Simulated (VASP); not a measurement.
# K8TaNb7O24 in VASP: single point with PBEsol

Aim: the single point of K8TaNb7O24 with PBEsol.

Program: VASP 6.6.1. These are calculated values, not measurements. Logs are shortened: lines on timing, memory, paths and dates and some standing lists are left out, and cuts for length are marked.

### Step 1. The cell of the first run

The typed cell holds 40 atoms: a = 8.003 Å, b = 8.003 Å, c = 8.003 Å, α = 90.00°, β = 90.00°, γ = 90.00°.

### Step 2. Single point, PBEsol

File INCAR:

```
PREC = Accurate ; ENCUT = 700
EDIFF = 1E-6 ; ISMEAR = -1
SIGMA = 0.05 ; LREAL = Auto
LASPH = T ; NELM = 120
ALGO = Normal ; ISIF = 2
LWAVE = F ; LCHARG = F
GGA = PS ; ISYM = -1
NBANDS = 185 ; GGA_COMPAT = F
```

File KPOINTS:

```
explicit points
1
Reciprocal
  0.25000000   0.25000000   0.25000000 1
```

File POSCAR:

```
K8TaNb7O24
1.0
    8.0027130153      0.0000000000      0.0000000000
    0.0000000000      8.0027130153      0.0000000000
    0.0000000000      0.0000000000      8.0027130153
K Nb Ta O
8 7 1 24
Direct
    0.0032960000      0.0038840000      0.0041770000
    0.0029430000      0.0039660000      0.5041320000
    0.0029480000      0.5038380000      0.0042610000
    0.0026820000      0.5035750000      0.5038760000
    0.5028410000      0.0037320000      0.0040270000
    0.5029950000      0.0038840000      0.5044840000
    0.5029880000      0.5041900000      0.0041780000
    0.5030700000      0.5038420000      0.5041350000
    0.2556870000      0.2595240000      0.2598170000
    0.2586690000      0.2591760000      0.7598580000
    0.2586640000      0.7595620000      0.2594690000
    0.2582080000      0.7591080000      0.7593990000
    0.7586300000      0.2595180000      0.7568890000
    0.7586270000      0.7565760000      0.2598110000
    0.7582780000      0.7595570000      0.7598520000
    0.7553320000      0.2562240000      0.2565310000
    0.2461540000      0.2465840000      0.9964020000
    0.2461430000      0.2466270000      0.4963730000
    0.2456570000      0.7465630000      0.9962090000
    0.2456550000      0.7465600000      0.4961740000
    0.7461450000      0.2470230000      0.9972010000
    0.7461520000      0.2470280000      0.4971200000
    0.7456840000      0.7470430000      0.9963980000
    0.7457310000      0.7470250000      0.4963680000
    0.9959290000      0.2470400000      0.2473380000
    0.9951850000      0.2466290000      0.7473330000
    0.9951810000      0.7470310000      0.2469180000
    0.9949830000      0.7465550000      0.7468510000
    0.4960110000      0.2470360000      0.2473320000
    0.4952130000      0.2465840000      0.7473470000
    0.4952070000      0.7470380000      0.2468770000
    0.4950190000      0.7465530000      0.7468500000
    0.2461590000      0.9961030000      0.2468800000
    0.2456690000      0.9959160000      0.7468500000
    0.2461380000      0.4960750000      0.2469260000
    0.2456670000      0.4958780000      0.7468570000
    0.7461380000      0.9968950000      0.2473270000
    0.7456930000      0.9961000000      0.7473420000
    0.7461420000      0.4968190000      0.2473310000
    0.7457350000      0.4960700000      0.7473420000
```

Potentials or basis: VASP PAW PBE potentials, release 64 (K_sv, Nb_sv, Ta_pv, O).

Run with:

```
$ cat potpaw_PBE.64/K_sv/POTCAR potpaw_PBE.64/Nb_sv/POTCAR potpaw_PBE.64/Ta_pv/POTCAR potpaw_PBE.64/O/POTCAR > POTCAR
$ mpirun -np 1 vasp_std > vasp.out
```

OUTCAR:

```text
PREC = Accurate
   ENCUT = 700
   EDIFF = 1E-6
   ISMEAR = -1
   LREAL = Auto
   LASPH = T
   NELM = 120
   ISIF = 2
   GGA = PS
   ISYM = -1

 ion  position               nearest neighbor table
   1  0.003  0.004  0.004-  17 2.75  33 2.75  25 2.75  26 2.83  27 2.83  19 2.83  34 2.83  21 2.83
                            37 2.83  15 3.39  16 3.48
   2  0.003  0.004  0.504-  34 2.75  18 2.75  26 2.75  22 2.83  25 2.83  20 2.83  28 2.83  38 2.83
                            33 2.83  14 3.40  16 3.45
   3  0.003  0.504  0.004-  19 2.75  27 2.75  35 2.75  25 2.83  39 2.83  36 2.83  28 2.83  17 2.83
                            23 2.83  13 3.40  16 3.45
   4  0.003  0.504  0.504-  28 2.75  20 2.75  36 2.75  24 2.83  26 2.83  35 2.83  18 2.83  40 2.83
                            27 2.83   9 3.42  14 3.42  13 3.42  16 3.43
   5  0.503  0.004  0.004-  21 2.75  37 2.75  29 2.75  30 2.83  23 2.83  33 2.83  38 2.83  17 2.83
                            31 2.83  12 3.39  16 3.50
   6  0.503  0.004  0.504-  38 2.75  30 2.75  22 2.75  18 2.83  24 2.83  34 2.83  32 2.83  37 2.83
                            29 2.83  11 3.39  16 3.48
   7  0.503  0.504  0.004-  31 2.75  23 2.75  39 2.75  40 2.83  35 2.83  32 2.83  19 2.83  29 2.83
                            21 2.83  10 3.39  16 3.48
   8  0.503  0.504  0.504-  32 2.75  24 2.75  40 2.75  39 2.83  22 2.83  36 2.83  20 2.83  31 2.83
                            30 2.83   9 3.40  16 3.45
   9  0.256  0.260  0.260-  35 1.90  18 1.90  29 1.93  25 2.08  17 2.11  33 2.11   8 3.40   4 3.42

  10  0.259  0.259  0.760-  30 1.90  17 1.90  36 1.90  34 2.11  26 2.11  18 2.11   7 3.39
  11  0.259  0.760  0.259-  33 1.90  31 1.90  20 1.90  19 2.11  27 2.11  35 2.11   6 3.39
  12  0.258  0.759  0.759-  34 1.90  19 1.90  32 1.90  20 2.11  28 2.11  36 2.11   5 3.39
  13  0.759  0.260  0.757-  40 1.90  26 1.90  21 1.93  22 2.08  30 2.11  38 2.11   3 3.40   4 3.42

  14  0.759  0.757  0.260-  27 1.90  24 1.90  37 1.93  39 2.08  23 2.11  31 2.11   2 3.40   4 3.42

  15  0.758  0.760  0.760-  38 1.90  23 1.90  28 1.90  32 2.11  24 2.11  40 2.11   1 3.39
  16  0.755  0.256  0.257-  22 1.93  39 1.93  25 1.93  29 2.08  37 2.08  21 2.08   4 3.43   2 3.45
                             8 3.45   3 3.45   6 3.48   1 3.48   7 3.48   5 3.50
  17  0.246  0.247  0.996-  10 1.90   9 2.11   1 2.75   5 2.83   3 2.83
  18  0.246  0.247  0.496-   9 1.90  10 2.11   2 2.75   6 2.83   4 2.83
  19  0.246  0.747  0.996-  12 1.90  11 2.11   3 2.75   1 2.83   7 2.83
  20  0.246  0.747  0.496-  11 1.90  12 2.11   4 2.75   2 2.83   8 2.83
  21  0.746  0.247  0.997-  13 1.93  16 2.08   5 2.75   1 2.83   7 2.83
  22  0.746  0.247  0.497-  16 1.93  13 2.08   6 2.75   2 2.83   8 2.83
[... 16 lines left out ...]
  39  0.746  0.497  0.247-  16 1.93  14 2.08   7 2.75   3 2.83   8 2.83
  40  0.746  0.496  0.747-  13 1.90  15 2.11   8 2.75   7 2.83   4 2.83

IMPORTANT INFORMATION: All symmetrisations will be switched off!
NOSYMM: (Re-)initialisation of all symmetry stuff for point group C_1.

----------------------------------------------------------------------------------------

                                     Primitive cell

  volume of cell :     512.5211

  direct lattice vectors                    reciprocal lattice vectors
     8.002713015  0.000000000  0.000000000     0.124957624  0.000000000  0.000000000
     0.000000000  8.002713015  0.000000000     0.000000000  0.124957624  0.000000000
     0.000000000  0.000000000  8.002713015     0.000000000  0.000000000  0.124957624

  length of vectors
     8.002713015  8.002713015  8.002713015     0.124957624  0.124957624  0.124957624

  position of ions in fractional coordinates (direct lattice)
     0.003296000  0.003884000  0.004177000
     0.002943000  0.003966000  0.504132000
     0.002948000  0.503838000  0.004261000
     0.002682000  0.503575000  0.503876000
     0.502841000  0.003732000  0.004027000
     0.502995000  0.003884000  0.504484000
[... 32 lines left out ...]
     0.746142000  0.496819000  0.247331000
     0.745735000  0.496070000  0.747342000

  ion indices of the primitive-cell ions
   primitive index   ion index
                 1           1
                 2           2
                 3           3
                 4           4
                 5           5
                 6           6
[... 32 lines left out ...]
                39          39
                40          40

----------------------------------------------------------------------------------------

 KPOINTS: explicit points

Read explicit list of k-points.

 Found      1 k-points:

 Following reciprocal coordinates:
            Coordinates               Weight
  0.250000  0.250000  0.250000      1.000000
   k-points           NKPTS =      1   k-points in BZ     NKDIM =      1   number of bands    NBANDS=    185
   number of dos      NEDOS =    301   number of ions     NIONS =     40
   total plane-waves  NPLWV = 343000
   dimension x,y,z NGX =    70 NGY =   70 NGZ =   70
   dimension x,y,z NGXF=   140 NGYF=  140 NGZF=  140
   ions per type =               8   7   1  24
   NGX,Y,Z   is equivalent  to a cutoff of  14.54, 14.54, 14.54 a.u.
   NGXF,Y,Z  is equivalent  to a cutoff of  29.08, 29.08, 29.08 a.u.
 SYSTEM =  unknown system
   PREC   = accura    normal or accurate (medium, high low for compatibility)
   ISTART =      0    job   : 0-new  1-cont  2-samecut
   ICHARG =      2    charge: 1-file 2-atom 10-const
   ISPIN  =      1    spin polarized calculation?
   LNONCOLLINEAR =      F non collinear calculations
   LSORBIT =      F    spin-orbit coupling
   LASPH  =      T    aspherical Exc in radial PAW
   ENCUT  =  700.0 eV  51.45 Ry    7.17 a.u.  17.26 17.26 17.26*2*pi/ulx,y,z
   NELM   =    120;   NELMIN=  2; NELMDL= -5     # of ELM steps
   EDIFF  = 0.1E-05   stopping-criterion for ELM
   LREAL  =      T    real-space projection
   EDIFFG = 0.1E-04   stopping-criterion for IOM
   NSW    =      0    number of steps for IOM
   IBRION =     -1    ionic relax: 0-MD 1-quasi-New 2-CG
   NFREE  =      0    steps in history (QN), initial steepest desc. (CG)
   ISIF   =      2    stress and relaxation
   ISYM   =     -1    0-nonsym 1-usesym 2-fastsym
   POTIM  = 0.5000    time-step for ionic-motion
   TEBEG  =    0.0;   TEEND  =   0.0 temperature during run
   PSTRESS=    0.0 pullay stress
   NELECT =     318.0000    total number of electrons
   NUPDOWN=      -1.0000    fix difference up-down
   EMIN   =  10.00;   EMAX   =-10.00  energy-range for DOS
   EFERMI =   0.00;   METHOD = LEGACY
   ISMEAR =    -1;   SIGMA  =   0.05  broadening in eV -4-tet -1-fermi 0-gaus
   EFERMI_NEDOS =   21; number of points for ismear=-14 and -15
   IALGO  =     38    algorithm
   IMIX   =      4    mixing-type and parameters
     AMIX     =   0.40;   BMIX     =  1.00
     AMIX_MAG =   1.60;   BMIX_MAG =  1.00
  volume/ion in A,a.u.               =      12.81        86.47
  Fermi-wavevector in a.u.,A,eV,Ry     =   1.396304  2.638632 26.526798  1.949665
  Thomas-Fermi vector in A             =   2.519671
   LORBIT       =      0    0 simple, 1 ext, 2 COOP (PROOUT), +10 PAW based schemes
   GGA     = PS    functional components
   LHFCALC =     F    Hartree Fock is set to
   AEXX    =    0.0000 exact exchange contribution
   IVDW    =     0    specifies the selected vdW correction
   LEPSILON=     F    determine dielectric tensor
   LRPA    =     F    only Hartree local field effects (RPA)
 non-spin polarized calculation
  energy-cutoff  :      700.00
  volume of cell :      512.52
 maximum number of plane-waves:     21524
 NGX is ok and might be reduce to    70
   NGX = 35   NGY = 35   NGZ = 35

 number of electron     318.0000042 magnetization

 Free energy of the ion-electron system (eV)
  ---------------------------------------------------
  ext. energy  EPLUGINS =         0.00000000
  ---------------------------------------------------
  free energy    TOTEN  =      -328.35858190 eV

  energy without entropy =     -328.35858190  energy(sigma->0) =     -328.35858190

 E-fermi :   4.0923     XC(G=0): -11.0549

 val. band max:        2.7590523346   @ k =   0.2500   0.2500   0.2500
 cond. band min:       5.7460909607   @ k =   0.2500   0.2500   0.2500
 fundamental gap:      2.9870386260
 Fermi energy:         4.0923255289

 k-point     1 :       0.2500    0.2500    0.2500
  band No.  band energies     occupation
      1     -51.6447      2.00000
      2     -51.6446      2.00000
      3     -51.6446      2.00000
      4     -51.6207      2.00000
      5     -51.6160      2.00000
      6     -51.6159      2.00000
[... 163 lines left out ...]
    170       7.0341      0.00000
    171       7.1415      0.00000
 [bands above 171 left out]

------------------------ aborting loop because EDIFF is reached ----------------------------------------

  FORCE on cell =-STRESS in cart. coord.  units (eV):
  Direction    XX          YY          ZZ          XY          YZ          ZX
  --------------------------------------------------------------------------------------
  -------------------------------------------------------------------------------------
  Total       -0.3838398     -0.3539841     -0.3639460     -0.7323011     -0.7267749     -0.7297234
  in kB       -1.1999104     -1.1065794     -1.1377211     -2.2892253     -2.2719501     -2.2811674
  external PRESSURE =      -1.1480703 kB  Pullay stress =       0.0000000 kB

 VOLUME and BASIS-vectors are now :
 -----------------------------------------------------------------------------
  energy-cutoff  :      700.00
  volume of cell :      512.52
      direct lattice vectors                 reciprocal lattice vectors
     8.002713015  0.000000000  0.000000000     0.124957624  0.000000000  0.000000000
     0.000000000  8.002713015  0.000000000     0.000000000  0.124957624  0.000000000
     0.000000000  0.000000000  8.002713015     0.000000000  0.000000000  0.124957624

 POSITION                                       TOTAL-FORCE (eV/Angst)
 -----------------------------------------------------------------------------------
      0.02638      0.03108      0.03343        -0.007101     -0.006636     -0.006456
      0.02355      0.03174      4.03442        -0.005566     -0.006005     -0.004719
      0.02359      4.03207      0.03410        -0.005886     -0.003829     -0.006551
      0.02146      4.02997      4.03238        -0.004670     -0.005232     -0.005416
      4.02409      0.02987      0.03223        -0.005173     -0.005182     -0.005013
      4.02532      0.03108      4.03724        -0.007260     -0.006486     -0.005696
[... 32 lines left out ...]
      5.97116      3.97590      1.97932         0.004790      0.114684      0.007255
      5.96790      3.96991      5.98076         0.007080      0.002464      0.006607
 -----------------------------------------------------------------------------------
    total drift:                                0.015127      0.005412      0.013371

  FREE ENERGIE OF THE ION-ELECTRON SYSTEM (eV)
  ---------------------------------------------------
  free  energy   TOTEN  =      -328.3585818969 eV

  energy  without entropy=     -328.3585818969  energy(sigma->0) =     -328.35858190
```

Wall time 3.3 min (1 thread of Intel Xeon 6975P-C (Granite Rapids), shared host); peak memory 0.75 GiB.

What came out:

```
Free energy            : -328.3586 eV
Pressure               : -0.1 GPa
Largest force          : 0.118 eV/Å
Band gap on the k mesh : 2.99 eV
```

Forces on the atoms (eV/Å):
```
K   -0.007 -0.007 -0.006
K   -0.006 -0.006 -0.005
K   -0.006 -0.004 -0.007
K   -0.005 -0.005 -0.005
K   -0.005 -0.005 -0.005
K   -0.007 -0.006 -0.006
K   -0.007 -0.006 -0.007
K   -0.007 -0.004 -0.006
Nb  -0.004 -0.015 -0.014
Nb  -0.012 -0.012 -0.013
Nb  -0.012 -0.013 -0.012
Nb  -0.011 -0.011 -0.012
Nb  -0.012 -0.013 -0.004
Nb  -0.012 -0.004 -0.014
Nb  -0.011 -0.013 -0.013
Ta  -0.069 -0.068 -0.068
O    0.008  0.008  0.003
O    0.008  0.007  0.003
O    0.009  0.008  0.002
O    0.009  0.008  0.003
O    0.007  0.009 -0.053
O    0.005  0.007  0.115
O    0.008  0.008  0.002
O    0.008  0.008  0.003
O    0.115  0.005  0.005
O    0.003  0.006  0.005
O    0.003  0.005  0.007
O    0.002  0.007  0.007
O   -0.053  0.007  0.007
O    0.003  0.006  0.006
O    0.003  0.006  0.008
O    0.002  0.008  0.007
O    0.006  0.004  0.008
O    0.007  0.001  0.009
O    0.006  0.003  0.008
O    0.007  0.002  0.009
O    0.007 -0.053  0.010
O    0.007  0.002  0.008
O    0.005  0.115  0.007
O    0.007  0.002  0.007
```

Levels at points of the mesh, in eV from the valence-band top:
```csv
k point,band 156,band 157,band 158,band 159,band 160,band 161,band 162,band 163
"(0.25, 0.25, 0.25)",-0.09,-0.08,-0.08,0.00,2.99,2.99,2.99,3.05
```

Caveat: the PAW data sets were made with another functional, which shifts forces and pressure a little; spin-orbit coupling is left out, which moves the levels of the heavy elements; a shifted mesh leaves out Γ, where band edges can lie.
